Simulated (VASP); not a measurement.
VASP ran on this input.

### KPOINTS
```
Automatic mesh
0
Gamma
7 7 7
0 0 0
```

**INCAR**
```
SYSTEM = BAs
PREC = Accurate
ENCUT = 520
EDIFF = 1E-6
NELM = 100
ALGO = Normal
LREAL = .FALSE.
LASPH = .TRUE.
ISMEAR = 0
SIGMA = 0.05
GGA = PE
LMAXMIX = 4
LWAVE = .FALSE.
LCHARG = .FALSE.
ISIF = 2
IBRION = 2
NSW = 40
EDIFFG = 0.01
```

### POSCAR
```
BAs
1
    0.0000000000     2.3900000000     2.3900000000
    2.3900000000     0.0000000000     2.3900000000
    2.3900000000     2.3900000000     0.0000000000
B As
1 1
Direct
 -0.0146443515   0.0146443515   0.0355648536
  0.2500000000   0.2500000000   0.2500000000
```

POTCAR, in this order: B As (PBE.64 set). Program: vasp_std.

Q: Does this input run properly? What does VASP do?

A: There is a fault: EDIFFG is positive, so the stop tests the energy change and not the forces. The run ends without an error. Against the sound run, the energy per atom (σ→0) goes up by 0.001 eV/atom; the pressure goes up by 0.02 GPa; the band gap drops by 0.12 eV.

standard output:
```
 POSCAR found type information on POSCAR B As
 POSCAR found :  2 types and       2 ions
 Reading from existing POTCAR
 Reading from existing POTCAR
 LDA part: xc-table for (Slater+PW92), standard interpolation
 POSCAR, INCAR and KPOINTS ok, starting setup
 WAVECAR not read
 entering main loop
       N       E                     dE             d eps       ncg     rms          rms(c)
DAV:   1     0.130838132326E+02    0.13084E+02   -0.38135E+03  2752   0.870E+02
DAV:   2    -0.115813014456E+02   -0.24665E+02   -0.23622E+02  4040   0.106E+02
DAV:   3    -0.119041312722E+02   -0.32283E+00   -0.32283E+00  3136   0.167E+01
DAV:   4    -0.119046258881E+02   -0.49462E-03   -0.49462E-03  4184   0.702E-01
DAV:   5    -0.119046260689E+02   -0.18080E-06   -0.18035E-06  3144   0.965E-03    0.497E+00
DAV:   6    -0.113246361218E+02    0.57999E+00   -0.19028E+00  2880   0.711E+00    0.245E+00
DAV:   7    -0.112664231711E+02    0.58213E-01   -0.19862E-01  3976   0.273E+00    0.977E-01
DAV:   8    -0.112591698845E+02    0.72533E-02   -0.22721E-02  2872   0.105E+00    0.120E-01
DAV:   9    -0.112594900619E+02   -0.32018E-03   -0.59800E-04  3768   0.200E-01    0.689E-02
DAV:  10    -0.112596780288E+02   -0.18797E-03   -0.30728E-04  3240   0.130E-01    0.173E-02
DAV:  11    -0.112596832882E+02   -0.52594E-05   -0.10502E-05  4320   0.258E-02    0.142E-02
DAV:  12    -0.112596829273E+02    0.36092E-06   -0.26789E-06  2848   0.116E-02
   1 F= -.11259683E+02 E0= -.11259655E+02  d E =-.112597E+02
 bond charge predicted
       N       E                     dE             d eps       ncg     rms          rms(c)
DAV:   1    -0.113278155067E+02   -0.68132E-01   -0.15870E+01  2792   0.321E+01    0.815E-01
DAV:   2    -0.113471805996E+02   -0.19365E-01   -0.26203E-01  4168   0.439E+00    0.409E-01
DAV:   3    -0.113457058187E+02    0.14748E-02   -0.50249E-03  3072   0.495E-01    0.135E-01
DAV:   4    -0.113457762154E+02   -0.70397E-04   -0.65937E-04  3976   0.202E-01    0.337E-02
DAV:   5    -0.113457866099E+02   -0.10394E-04   -0.60484E-05  2832   0.607E-02    0.567E-03
DAV:   6    -0.113457874666E+02   -0.85668E-06   -0.33057E-06  3424   0.147E-02
   2 F= -.11345787E+02 E0= -.11345787E+02  d E =-.861045E-01
 trial-energy change:   -0.086105  1 .order   -0.095039   -0.458574    0.268497
 bond charge predicted
       N       E                     dE             d eps       ncg     rms          rms(c)
DAV:   1    -0.113960034081E+02   -0.50217E-01   -0.23747E+00  2784   0.123E+01    0.305E-01
DAV:   2    -0.113986871025E+02   -0.26837E-02   -0.36876E-02  4176   0.163E+00    0.153E-01
DAV:   3    -0.113984786154E+02    0.20849E-03   -0.75288E-04  3032   0.192E-01    0.468E-02
DAV:   4    -0.113984908471E+02   -0.12232E-04   -0.86777E-05  3992   0.745E-02    0.122E-02
DAV:   5    -0.113984921731E+02   -0.13260E-05   -0.94361E-06  2864   0.237E-02    0.155E-03
DAV:   6    -0.113984922272E+02   -0.54087E-07   -0.36096E-07  1464   0.519E-03
   3 F= -.11398492E+02 E0= -.11398492E+02  d E =-.138809E+00
 reached required accuracy - stopping structural energy minimisation
```

File OUTCAR:
```
------------------------ aborting loop because EDIFF is reached ----------------------------------------
  FORCE on cell =-STRESS in cart. coord.  units (eV):
  Direction    XX          YY          ZZ          XY          YZ          ZX
  --------------------------------------------------------------------------------------
  Total        0.5439594      0.5440558      0.5395679     -0.1281712      0.0191862     -0.0039381
  in kB       31.9193031     31.9249571     31.6616106     -7.5210289      1.1258400     -0.2310858
  external PRESSURE =      31.8352902 kB  Pullay stress =       0.0000000 kB
  volume of cell :       27.30
      direct lattice vectors                 reciprocal lattice vectors
     0.000000000  2.390000000  2.390000000    -0.209205021  0.209205021  0.209205021
     2.390000000  0.000000000  2.390000000     0.209205021 -0.209205021  0.209205021
     2.390000000  2.390000000  0.000000000     0.209205021  0.209205021 -0.209205021
  FREE ENERGIE OF THE ION-ELECTRON SYSTEM (eV)
  ---------------------------------------------------
  free  energy   TOTEN  =       -11.3984922272 eV

  energy  without entropy=      -11.3984922272  energy(sigma->0) =      -11.39849223

 reached required accuracy - stopping structural energy minimisation
```
(Selected blocks of OUTCAR.)

To mend it, set EDIFFG = -0.01.

The mended run (PBE GGA, plane waves, VASP's PBE PAW potentials (set 64)) converges, and its OSZICAR ends with
```
   7 F= -.11400988E+02 E0= -.11400988E+02  d E =-.487692E-04
```

The compound is BAs in the zinc blende structure. In the starting cell atoms are displaced from their ideal sites.
